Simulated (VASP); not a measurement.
Calculation: PBE GGA, VASP's PBE PAW potentials (set 64) (plane waves; VASP 6.6.1).

VASP input:

**KPOINTS**
```
K-points
0
Gamma
4 4 4
0 0 0
```

### POSCAR
```
TlCl
1
    3.9168000000     0.0000000000     0.0000000000
    0.0000000000     3.9168000000     0.0000000000
    0.0000000000     0.0000000000     3.9168000000
Tl Cl
1 1
Direct
  0.0000000000   0.0000000000   0.0000000000
  0.5000000000   0.5000000000   0.5000000000
```

**INCAR**
```
SYSTEM = TlCl
PREC = Accurate
ENCUT = 400
EDIFF = 1E-6
NELM = 100
ALGO = Normal
LREAL = .FALSE.
LASPH = .TRUE.
ISMEAR = 0
SIGMA = 0.05
GGA = PE
LMAXMIX = 4
LWAVE = .FALSE.
LCHARG = .FALSE.
ISIF = 2
```

POTCAR, in this order: Tl_d Cl (PBE.64 set). Program: vasp_std.

Gaps are read on the run's mesh, which can miss a band edge. Unless said otherwise, spin-orbit coupling is left out, though it shifts the bands of the heavy elements here.

**Question.** What does the run give for the energy per atom (σ→0), band gap (on the k-mesh)?

**Answer.** 
```json
{
  "energy per atom (σ→0)": "-3.005 eV/atom",
  "band gap (on the k-mesh)": "2.23 eV"
}
```

### OSZICAR
```
...
DAV:   6    -0.604570375155E+01    0.43096E+00   -0.85748E-01   316   0.520E+00    0.195E+00
DAV:   7    -0.601142913999E+01    0.34275E-01   -0.15800E-01   292   0.200E+00    0.121E+00
DAV:   8    -0.600995227598E+01    0.14769E-02   -0.23635E-02   298   0.115E+00    0.195E-01
DAV:   9    -0.600970219313E+01    0.25008E-03   -0.22421E-03   324   0.255E-01    0.110E-01
DAV:  10    -0.600995339643E+01   -0.25120E-03   -0.47050E-04   304   0.137E-01    0.285E-02
DAV:  11    -0.600995105034E+01    0.23461E-05   -0.13562E-05   344   0.273E-02    0.937E-03
DAV:  12    -0.600995178662E+01   -0.73628E-06   -0.23456E-06   286   0.124E-02
   1 F= -.60099518E+01 E0= -.60099518E+01  d E =-.445835E-12
```

The compound is TlCl in the CsCl type structure. The cell was not relaxed at this level. The run is one of a series of settings (KPOINTS 4×4×4 Γ-centred mesh against the base run), some of them coarse on purpose.
